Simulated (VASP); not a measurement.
A convergence study with VASP on WC (wc): a few settings are varied, all else stays as given below, so the limit is that of these other settings. The cell's lengths are 1 % over those of the tabulated start and one atom is moved, so it is off equilibrium.

```
WC
1.0
    1.46955    -2.54534     0.00000
    1.46955     2.54534     0.00000
    0.00000     0.00000     2.86840
W C
1 1
Cartesian
  0.00000   0.00000   0.00000
  1.53015   0.84845   1.43420
```

Level of theory: PBE GGA, VASP's PBE PAW potentials (set 64) (plane waves; VASP 6.6.1). The last row used: 900 eV cut-off, 12×12×10 Γ-centred mesh, first-order Methfessel-Paxton smearing of 0.10 eV, potentials W_sv C_h.

Unless said otherwise, spin-orbit coupling is left out, though it shifts the bands of the heavy elements here. Energies of different potentials or hybrids have different zeros.

```json
[
 {"setting": "ENCUT = 300, POTCAR W_sv C", "E (eV/atom)": "-11.2157", "pressure (GPa)": "-13.81", "largest force (eV/Å)": "0.855", "plane waves": "268"},
 {"setting": "ENCUT = 520, POTCAR W_sv C", "E (eV/atom)": "-11.2092", "pressure (GPa)": "-5.66", "largest force (eV/Å)": "0.867", "plane waves": "599"},
 {"setting": "ENCUT = 900, POTCAR W_sv C", "E (eV/atom)": "(withheld)", "pressure (GPa)": "(withheld)", "largest force (eV/Å)": "0.867", "plane waves": "1335"},
 {"setting": "ENCUT = 300, POTCAR W C", "E (eV/atom)": "-11.2434", "pressure (GPa)": "-16.20", "largest force (eV/Å)": "0.862", "plane waves": "268"},
 {"setting": "ENCUT = 400, POTCAR W C", "E (eV/atom)": "(withheld)", "pressure (GPa)": "(withheld)", "largest force (eV/Å)": "0.875", "plane waves": "405"},
 {"setting": "ENCUT = 520, POTCAR W C", "E (eV/atom)": "-11.2424", "pressure (GPa)": "-7.89", "largest force (eV/Å)": "0.876", "plane waves": "599"},
 {"setting": "ENCUT = 700, POTCAR W C", "E (eV/atom)": "-11.2442", "pressure (GPa)": "-7.97", "largest force (eV/Å)": "0.877", "plane waves": "930"},
 {"setting": "ENCUT = 900, POTCAR W C", "E (eV/atom)": "-11.2449", "pressure (GPa)": "-7.87", "largest force (eV/Å)": "0.877", "plane waves": "1335"},
 {"setting": "ENCUT = 300, POTCAR W_sv C_s", "E (eV/atom)": "-11.2083", "pressure (GPa)": "-6.80", "largest force (eV/Å)": "0.869", "plane waves": "268"},
 {"setting": "ENCUT = 400, POTCAR W_sv C_s", "E (eV/atom)": "-11.2093", "pressure (GPa)": "-5.79", "largest force (eV/Å)": "0.869", "plane waves": "405"},
 {"setting": "ENCUT = 520, POTCAR W_sv C_s", "E (eV/atom)": "-11.2104", "pressure (GPa)": "-5.73", "largest force (eV/Å)": "0.868", "plane waves": "599"},
 {"setting": "ENCUT = 700, POTCAR W_sv C_s", "E (eV/atom)": "-11.2108", "pressure (GPa)": "-5.61", "largest force (eV/Å)": "0.868", "plane waves": "930"},
 {"setting": "ENCUT = 900, POTCAR W_sv C_s", "E (eV/atom)": "-11.2109", "pressure (GPa)": "-5.60", "largest force (eV/Å)": "0.868", "plane waves": "1335"},
 {"setting": "ENCUT = 300, POTCAR W_sv C_h", "E (eV/atom)": "-10.9682", "pressure (GPa)": "-34.47", "largest force (eV/Å)": "0.847", "plane waves": "268"},
 {"setting": "ENCUT = 400, POTCAR W_sv C_h", "E (eV/atom)": "-11.0751", "pressure (GPa)": "-23.38", "largest force (eV/Å)": "0.874", "plane waves": "405"},
 {"setting": "ENCUT = 520, POTCAR W_sv C_h", "E (eV/atom)": "-11.1701", "pressure (GPa)": "-13.48", "largest force (eV/Å)": "0.875", "plane waves": "599"},
 {"setting": "ENCUT = 700, POTCAR W_sv C_h", "E (eV/atom)": "-11.2078", "pressure (GPa)": "-7.23", "largest force (eV/Å)": "0.868", "plane waves": "930"},
 {"setting": "ENCUT = 900, POTCAR W_sv C_h", "E (eV/atom)": "-11.2124", "pressure (GPa)": "-5.80", "largest force (eV/Å)": "0.867", "plane waves": "1335"}
]
```

### Question
What belongs in the gaps?

### Answer

- ENCUT = 400, POTCAR W C, E (eV/atom): -11.2447
- ENCUT = 400, POTCAR W C, pressure (GPa): -8.93
- ENCUT = 900, POTCAR W_sv C, E (eV/atom): -11.2117
- ENCUT = 900, POTCAR W_sv C, pressure (GPa): -5.65

Left out are rungs that failed or repeat a setting and relaxations that didn't move; long series are thinned to 24 rows.

The compound is WC in the wc structure. The cell was not relaxed at this level, it is distorted from the ideal structure.
